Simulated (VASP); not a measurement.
Calculation: PBE GGA, VASP's PBE PAW potentials (set 64) (plane waves; VASP).

VASP ran on this input.

**POSCAR**
```
AlB2
1
    1.5116980000    -2.6635870000     0.0000000000
    1.5116980000     2.6635870000     0.0000000000
    0.0000000000     0.0000000000     3.1777680000
Al B
1 2
Direct
  0.0000000000   0.0000000000   0.0000000000
  0.3333330000   0.6666670000   0.5000000000
  0.6760200000   0.3426860000   0.5000000000
```

KPOINTS:
```
kpoints
0
Gamma
10 10 9
0 0 0
```

INCAR:
```
# general
SYSTEM = AlB2
PREC   = Accurate
ENCUT  = 520
LREAL  = F
LASPH  = T

# electronic loop
EDIFF  = 1E-6
NELM   = 100
ALGO   = Normal

# smearing
ISMEAR = 1
SIGMA  = 0.1

# functional
GGA    = PE

# ions
ISIF   = 2

# output
LWAVE  = F
LCHARG = F
```

POTCAR, in this order: Al B (PBE.64 set). Program: vasp_std.

Problem. What does the run give for the energy per atom (σ→0), largest force, band gap (on the k-mesh)?

Solution. 
```yaml
energy per atom (σ→0): -5.733 eV/atom
band gap (on the k-mesh): none (metal, semimetal or under 0.01 eV)
largest_force: 0.479 eV/Å
```

**OSZICAR**
```
...
DAV:   5    -0.185696331494E+02   -0.63732E-06   -0.63728E-06  5616   0.141E-02    0.527E+00
DAV:   6    -0.173819772680E+02    0.11877E+01   -0.24474E+00  4992   0.936E+00    0.248E+00
DAV:   7    -0.172019058952E+02    0.18007E+00   -0.85275E-01  5872   0.550E+00    0.849E-01
DAV:   8    -0.171995975869E+02    0.23083E-02   -0.15334E-02  4576   0.131E+00    0.208E-01
DAV:   9    -0.171992391810E+02    0.35841E-03   -0.22282E-03  5448   0.290E-01    0.764E-02
DAV:  10    -0.171992372124E+02    0.19686E-05   -0.61166E-05  5664   0.695E-02    0.259E-02
DAV:  11    -0.171992380033E+02   -0.79092E-06   -0.14619E-06  5760   0.135E-02
   1 F= -.17199238E+02 E0= -.17199156E+02  d E =-.245985E-03
```

The compound is AlB2 in the AlB2 type structure. The cell was not relaxed at this level, atoms are displaced from their ideal sites. The electron count is odd and the run is not spin-polarised, which forces a metal.
